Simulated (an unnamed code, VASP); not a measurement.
# Ti16N13O3 (random alloy of the rock-salt TiN-TiO line, x = 0.1875) in two plane-wave programs, part 2 of 2

Wanted: the spread between two codes on one cell, functional and k mesh. Of the first pair: The structure shown is the start of the unnamed-code relaxation below; VASP solves that cell, so the two are compared at the walk's first step.

VASP 6.6.1 and the unnamed code.

So far: The starting structure; the unnamed code: relaxation, PBE.

### 3. VASP: single point, PBE, start cell, pair 1

Level of this step: PBE, no spin polarisation; plane waves and PAW (Ti_sv, N, O) (VASP).

The same cell, functional, mesh and smearing now go to VASP, with its own data sets.

Lines of VASP's logs that name or quote its potential files are left out.

The input, INCAR:

```
SYSTEM = Ti16N13O3
PREC = Accurate
ENCUT = 520
EDIFF = 1E-06
NELM = 120
ISMEAR = -1
SIGMA = 0.1
LREAL = Auto
ALGO = Normal
GGA = PE
NBANDS = 320
LASPH = .TRUE.
LORBIT = 11
LWAVE = .FALSE.
LCHARG = .FALSE.
ISIF = 2
GGA_COMPAT = .FALSE.
KPAR = 8
```

The input, POSCAR:

```
Ti16N13O3
1.0
    8.5112800000      0.0000000000      0.0000000000
    0.0000000000      8.5112800000      0.0000000000
    0.0000000000      0.0000000000      8.5112800000
Ti N O
32 26 6
Direct
    0.0038184621      0.9985572088      0.9987569437
    0.0041004408      0.2482117848      0.2507495935
    0.2492457069      0.9990976680      0.2526646991
    0.2501033922      0.2513722965      0.9974057956
    0.0021148405      0.9983927212      0.4997133216
    0.9983692230      0.2490694702      0.7483950710
    0.2473658486      0.0005522084      0.7539054055
    0.2482352831      0.2539805999      0.5001245406
    0.0002819787      0.5014521905      0.0007049468
    0.9995088870      0.7513793460      0.2519715013
    0.2482352831      0.5029443280      0.2512078089
    0.2526646991      0.7535646812      0.0051343629
    0.0003759717      0.5020631444      0.5007354945
    0.0005404592      0.7517905650      0.7494759895
    0.2504676147      0.5002772791      0.7484185692
    0.2528174376      0.7504394169      0.4991258659
    0.4991846115      0.0001057420      0.9985454597
    0.5009469786      0.2513957948      0.2474245942
    0.7493702475      0.0000822438      0.2467666438
    0.7508153885      0.2469193823      0.9999083569
    0.4999365548      0.9981812371      0.5029913245
    0.5038255116      0.2507848408      0.7471849123
    0.7471144176      0.0012924026      0.7518610597
    0.7518845579      0.2501151413      0.4995605831
    0.5012407065      0.5003242755      0.0001762367
    0.4992668553      0.7442828811      0.2524414659
    0.7496757245      0.4997250707      0.2500446466
    0.7505804062      0.7492997528      0.0011631623
    0.5051531615      0.4955423861      0.4984796646
    0.5001010424      0.7494642404      0.7531299640
    0.7470086755      0.5007354945      0.7511796111
    0.7513206004      0.7505686571      0.5006649999
    0.2474833398      0.0020325967      0.9945860082
    0.2494101945      0.2534401406      0.2451570152
    0.0026905471      0.2521242398      0.0011749114
    0.2478005658      0.9993678977      0.5012524556
    0.0017388689      0.9995441344      0.7479133573
    0.9984984632      0.2504441165      0.5049416774
    0.2491752122      0.4973165023      0.9991799118
    0.2521947345      0.7506743992      0.2520772434
    0.9967243470      0.7466092057      0.9988156893
    0.2452510081      0.4992786044      0.5019456533
    0.2495276856      0.7504394169      0.7509563779
    0.0008929327      0.5002890282      0.7526482503
    0.7516378265      0.9989449296      0.0028785330
    0.7504041695      0.2517365191      0.2477653185
    0.5007354945      0.0019856003      0.2479768025
    0.7520255473      0.2495746821      0.7485830568
    0.4985266611      0.0012219079      0.7473141525
    0.4997603181      0.2520419960      0.5017576675
    0.7514498407      0.5005475087      0.0015978795
    0.7551390625      0.7510386217      0.2497626679
    0.4973634988      0.4987851416      0.2476595765
    0.4995958305      0.7523192751      0.0005052119
    0.7521195402      0.5059403521      0.4994195938
    0.7493232510      0.7516025792      0.7492527563
    0.5030383209      0.4997368198      0.7485478095
    0.4998308128      0.7527304941      0.5008647348
    0.9974175447      0.9995911308      0.2479415552
    0.2480120499      0.2484232689      0.7499694523
    0.9992974030      0.5011467135      0.2498214135
    0.9984984632      0.7510033743      0.5001832862
    0.4962003365      0.2526412009      0.0009634274
    0.7546221015      0.9956316794      0.5028973315
```

The input, KPOINTS:

```
Automatic mesh
0
Gamma
2 2 2
0 0 0
```

PAW data sets: Ti_sv, N and O (PBE family, release 64).

Launch:

```
> mpirun -np 8 vasp_std
```

Numbers of over 12 decimals in the logs are rounded to 6 here.

What it wrote:

```text
[banner, memory and clock lines left out]
running    8 mpi-ranks, on    1 nodes
[...]
|                                                                             |
|           W    W    AA    RRRRR   N    N  II  N    N   GGGG   !!!           |
|           W    W   A  A   R    R  NN   N  II  NN   N  G    G  !!!           |
|           W    W  A    A  R    R  N N  N  II  N N  N  G       !!!           |
|           W WW W  AAAAAA  RRRRR   N  N N  II  N  N N  G  GGG   !            |
|           WW  WW  A    A  R   R   N   NN  II  N   NN  G    G                |
|           W    W  A    A  R    R  N    N  II  N    N   GGGG   !!!           |
|                                                                             |
|     For optimal performance we recommend to set                             |
|       NCORE = 2 up to number-of-cores-per-socket                            |
|     NCORE specifies how many cores store one orbital (NPAR=cpu/NCORE).      |
|     This setting can greatly improve the performance of VASP for DFT.       |
|     The default, NCORE=1 might be grossly inefficient on modern             |
|     multi-core architectures or massively parallel machines. Do your        |
|     Unfortunately you need to use the default for GW and RPA                |
|     calculations (for HF NCORE is supported but not extensively tested      |
|     yet).                                                                   |
|                                                                             |

 LDA part: xc-table for (Slater+PW92), standard interpolation
 POSCAR, INCAR and KPOINTS ok, starting setup
[...]
entering main loop
       N       E                     dE             d eps       ncg     rms          rms(c)
DAV:   1     0.964109567923E+04    0.96411E+04   -0.25304E+05  5120   0.219E+03
DAV:   2     0.141888554898E+04   -0.82222E+04   -0.80094E+04  5120   0.720E+02
DAV:   3    -0.517641928660E+03   -0.19365E+04   -0.18761E+04  6776   0.283E+02
DAV:   4    -0.754307150416E+03   -0.23667E+03   -0.23220E+03  7432   0.969E+01
[...]
DAV:  21    -0.616694619881E+03   -0.23753E-05   -0.46160E-05  7224   0.296E-02    0.140E-02
DAV:  22    -0.616694620345E+03   -0.46394E-06   -0.17396E-05  6864   0.182E-02    0.829E-03
DAV:  23    -0.616694620717E+03   -0.37188E-06   -0.71054E-06  5600   0.103E-02
   1 F= -.61669462E+03 E0= -.61633344E+03  d E =-.722363E+00
```

Hardware: 8 MPI ranks of AMD EPYC 7R43 (Zen 3), shared host.

OUTCAR, selected parts (step 3):

```text
  Total       -0.3107018     -0.7219264     -0.7389997      0.0206656     -0.1275215     -0.0367992
  in kB       -0.8073647     -1.8759397     -1.9203050      0.0537000     -0.3313670     -0.0956233
  external PRESSURE =      -1.5345365 kB  Pullay stress =       0.0000000 kB

 POSITION                                       TOTAL-FORCE (eV/Angst)
 -----------------------------------------------------------------------------------
      0.03250      8.49900      8.50070        -0.376725      0.053503     -1.052737
      0.03490      2.11260      2.13420        -0.398358      0.152397      0.074852
      2.12140      8.50360      2.15050         1.180233      0.223834     -0.379603
      2.12870      2.13950      8.48920        -1.232292     -0.072034      1.292699
      0.01800      8.49760      4.25320         1.022810      1.190113      0.985699
      8.49740      2.11990      6.36980        -1.048237      0.078622      0.308206
      2.10540      0.00470      6.41670         0.362507     -1.268821     -0.687345
      2.11280      2.16170      4.25670         0.029016     -0.383609     -1.183961
      0.00240      4.26800      0.00600         0.032787     -0.155209     -1.184522
      8.50710      6.39520      2.14460         0.217149     -0.069088     -1.175479
      2.11280      4.28070      2.13810         1.115109     -0.220710     -0.065890
      2.15050      6.41380      0.04370        -0.348883     -0.428285     -0.417130
      0.00320      4.27320      4.26190        -0.279202     -1.178570      1.120837
      0.00460      6.39870      6.37900        -0.083784     -0.230571      1.147838
[...]
-----------------------------------------------------------------------------------
    total drift:                               -0.072333     -0.039165      0.048959

  FREE ENERGIE OF THE ION-ELECTRON SYSTEM (eV)
  ---------------------------------------------------
  free  energy   TOTEN  =      -616.6946207173 eV

  energy  without entropy=     -615.9722577078  energy(sigma->0) =     -616.33343921

[... 1 further part left out ...]
```

This run has no spin polarisation, so a moment on Ti, if there is one, isn't seen. The k-mesh is coarse for a metal.

### 4. Comparison

Known differences besides the potentials themselves: the cutoff is 420 eV in the unnamed code and 520 eV in VASP (PREC = Accurate, projectors in real space). Total energies have different zeros and are not compared.

Forces on 9 of the 64 atoms, those with the largest forces and the largest differences (eV/Å; atoms numbered as in POSCAR):

```csv
atom,"unnamed code x, y, z","VASP x, y, z"
Ti4,"-1.229, -0.080, 1.298","-1.232, -0.072, 1.293"
Ti5,"1.011, 1.191, 0.986","1.023, 1.190, 0.986"
Ti7,"0.354, -1.258, -0.680","0.363, -1.269, -0.687"
Ti13,"-0.279, -1.165, 1.113","-0.279, -1.179, 1.121"
Ti15,"0.097, 1.096, 0.228","0.103, 1.101, 0.247"
Ti18,"-0.201, 0.007, 1.444","-0.188, 0.018, 1.444"
Ti19,"-1.156, 0.166, -0.761","-1.164, 0.166, -0.768"
Ti25,"-0.131, 1.133, -0.131","-0.156, 1.139, -0.134"
Ti32,"-1.323, -1.066, -0.123","-1.346, -1.075, -0.126"
```

The forces differ by 6.4 meV/Å r.m.s., which is 1.2 % of the r.m.s. force of 0.517 eV/Å (both taken over all components).

### 5. The unnamed code: relaxation, PBE

This run makes the geometry at which the two programs are then compared. The cell compared in this pair holds 619.00 Å³, against 616.57 Å³ for the pair before.

The structure compared here is the end of the unnamed-code relaxation.

This is the run of step 2 again, met here at its other cell.

### 6. VASP: single point, PBE, relaxed cell, pair 2

The same cell, functional, mesh and smearing now go to VASP, with its own data sets.

INCAR: that of step 3 with these lines changed.

```diff
@@ -2,3 +2,3 @@
 PREC = Accurate
-ENCUT = 520
+ENCUT = 600
 EDIFF = 1E-06
```

The input, POSCAR:

```
Ti16N13O3
1.0
    8.5254820000      0.0057560000     -0.0011230000
    0.0057560000      8.5159220000     -0.0016570000
   -0.0011230000     -0.0016570000      8.5259680000
Ti N O
32 26 6
Direct
    0.0030600000      0.0010400000      0.9902400000
    0.9971700000      0.2512300000      0.2513500000
    0.2621600000      0.9979800000      0.2483300000
    0.2383200000      0.2513400000      0.0129600000
    0.0121200000      0.0117500000      0.5121200000
    0.9882900000      0.2495900000      0.7504400000
    0.2518600000      0.9876300000      0.7517300000
    0.2492800000      0.2529800000      0.4882100000
    0.0018100000      0.4997000000      0.9887400000
    0.9976900000      0.7501600000      0.2373400000
    0.2631400000      0.5025700000      0.2489000000
    0.2484700000      0.7493700000      0.0033700000
    0.0037900000      0.4898000000      0.5128600000
    0.9971100000      0.7510700000      0.7614700000
    0.2524800000      0.5126000000      0.7506400000
    0.2612500000      0.7485300000      0.4969400000
    0.4971400000      0.9889100000      0.9967300000
    0.5024000000      0.2492700000      0.2608500000
    0.7375700000      0.9999400000      0.2375700000
    0.7612200000      0.2529900000      0.0035100000
    0.4898000000      0.0012100000      0.5031200000
    0.5123000000      0.2483900000      0.7388100000
    0.7485400000      0.9986000000      0.7622400000
    0.7520800000      0.2628800000      0.4966800000
    0.4981200000      0.5111500000      0.9957800000
    0.5015500000      0.7509700000      0.2504200000
    0.7367700000      0.5004800000      0.2464200000
    0.7511700000      0.7474300000      0.0017200000
    0.4976500000      0.4991800000      0.5037200000
    0.5033500000      0.7512300000      0.7488100000
    0.7479400000      0.5020000000      0.7526900000
    0.7398500000      0.7379000000      0.4975600000
    0.2503800000      0.0025600000      0.0000700000
    0.2488900000      0.2504600000      0.2499700000
    0.0003900000      0.2504500000      0.0012100000
    0.2494200000      0.0013700000      0.5010700000
    0.0012700000      0.0009900000      0.7495200000
    0.0011900000      0.2498700000      0.5024100000
    0.2501800000      0.4982600000      0.0002000000
    0.2473300000      0.7505200000      0.2513300000
    0.9996100000      0.7503500000      0.0002700000
    0.2487500000      0.5004600000      0.4999700000
    0.2490500000      0.7501100000      0.7486800000
    0.0016200000      0.4996600000      0.7498800000
    0.7487600000      0.0013700000      0.0005900000
    0.7501200000      0.2488800000      0.2506500000
    0.5005100000      0.0010700000      0.2489100000
    0.7495100000      0.2488600000      0.7491800000
    0.5001800000      0.0018300000      0.7501200000
    0.5012200000      0.2492600000      0.5005900000
    0.7496100000      0.4993200000      0.0007700000
    0.7518900000      0.7513700000      0.2518500000
    0.4999000000      0.4991000000      0.2482200000
    0.4997500000      0.7500000000      0.9993100000
    0.7522500000      0.5012700000      0.4983300000
    0.7513300000      0.7513500000      0.7471400000
    0.4993000000      0.4979900000      0.7507500000
    0.5013200000      0.7504200000      0.4995700000
    0.9981900000      0.9990200000      0.2543400000
    0.2527800000      0.2504200000      0.7525600000
    0.0000000000      0.5022500000      0.2522600000
    0.9985500000      0.7529500000      0.4983200000
    0.4982900000      0.2504100000      0.9981300000
    0.7550300000      0.9980700000      0.4978500000
```

KPOINTS is that of step 3.

Launch:

```
> mpirun -np 8 vasp_std
```

What it wrote:

```text
[banner, memory and clock lines left out]
running    8 mpi-ranks, on    1 nodes
[...]
[... a notice as in an earlier step ...]

 LDA part: xc-table for (Slater+PW92), standard interpolation
 POSCAR, INCAR and KPOINTS ok, starting setup
[...]
entering main loop
       N       E                     dE             d eps       ncg     rms          rms(c)
DAV:   1     0.101471170726E+05    0.10147E+05   -0.27556E+05  5120   0.240E+03
DAV:   2     0.155340253518E+04   -0.85937E+04   -0.83813E+04  5120   0.769E+02
DAV:   3    -0.484667137365E+03   -0.20381E+04   -0.19725E+04  6696   0.298E+02
DAV:   4    -0.753087042757E+03   -0.26842E+03   -0.26263E+03  7408   0.103E+02
[...]
DAV:  22    -0.619077878255E+03   -0.79132E-06   -0.14136E-05  6696   0.159E-02    0.789E-03
DAV:  23    -0.619077879578E+03   -0.13232E-05   -0.49662E-06  4640   0.106E-02    0.533E-03
DAV:  24    -0.619077879613E+03   -0.34852E-07   -0.24347E-06  4016   0.682E-03
   1 F= -.61907788E+03 E0= -.61874925E+03  d E =-.657257E+00
```

From OUTCAR (step 6):

```text
  Total        1.2662831      1.2480332      1.2838577      0.0045711      0.0328136     -0.0005095
  in kB        3.2775347      3.2302983      3.3230232      0.0118313      0.0849318     -0.0013187
  external PRESSURE =       3.2769521 kB  Pullay stress =       0.0000000 kB

 POSITION                                       TOTAL-FORCE (eV/Angst)
 -----------------------------------------------------------------------------------
      0.02498      0.00723      8.44275        -0.010336      0.015427     -0.002825
      8.50252      2.14478      2.14147         0.001037      0.004808      0.025956
      2.24051      8.49982      2.11531        -0.014291      0.007443      0.014075
      2.03323      2.14174      0.10981         0.009382     -0.007924     -0.009662
      0.10282      0.09928      4.36629         0.002912     -0.023277     -0.000913
      8.42624      2.12993      6.39670         0.009755     -0.005517     -0.020614
      2.15207      8.41078      6.40731         0.019757      0.004398     -0.005853
      2.12614      2.15498      4.16176         0.012218     -0.000719      0.020207
      0.01720      4.25378      8.42914        -0.001418     -0.011441      0.011675
      8.50984      6.39365      2.02119         0.000828     -0.003081      0.014998
      2.24601      4.28095      2.12099        -0.019085     -0.007177      0.005515
      2.12264      6.38300      0.02721         0.006210      0.006585     -0.011130
      0.03455      4.17027      4.37181        -0.010698      0.027916     -0.018600
      8.50431      6.40053      6.48990         0.001075      0.008969     -0.009295
[...]
-----------------------------------------------------------------------------------
    total drift:                               -0.010603     -0.003970     -0.014321

  FREE ENERGIE OF THE ION-ELECTRON SYSTEM (eV)
  ---------------------------------------------------
  free  energy   TOTEN  =      -619.0778796132 eV

  energy  without entropy=     -618.4206228507  energy(sigma->0) =     -618.74925123

[... 3 further parts left out ...]
[key lines of the parts left out:]
E-fermi :  11.3680
```

The run ends at a pressure of 0.33 GPa, with forces up to 0.037 eV/Å.

### 7. Comparison

What differs besides the data sets and the points named for the pairs above, as far as they apply: the cutoff is 420 eV in the unnamed code and 600 eV in VASP (PREC = Accurate, projectors in real space). Total energies have different zeros and are not compared.

Both answers:

```csv
quantity,unnamed code,VASP,difference
pressure (GPa),0.03,0.33,-0.30
```

The largest component of a force difference here is 17 meV/Å.

### 8. Outcome

```yaml
r_m_s_force_difference_single_point_pbe_start_cell_pair_1: 1.2 % of the r.m.s. force
difference_in_pressure_single_point_pbe_relaxed_cell_pair_2: -0.30 GPa
```

In words: The r.m.s. force difference is 1.2 % of the r.m.s. force (single point, PBE, start cell, pair 1), within the 3 % picked in this series as the mark of a large difference. How closely two codes agree says nothing of how well the functional describes the real material.

[Lines on the potential files, build, host, timing and source positions are cut from VASP's logs without a mark.]

[Logs are printed without paths, hosts, clocks, repeated set-up lines and the standing remarks that a program may print on its own settings, such as how far it seeks lower states.]

[Hosts, paths, dates, database ids (printed as entryN), source tags and the programs' standing remarks are cut or masked in the printed files.]

[VASP runs that did not converge can be left out without a line of their own.]
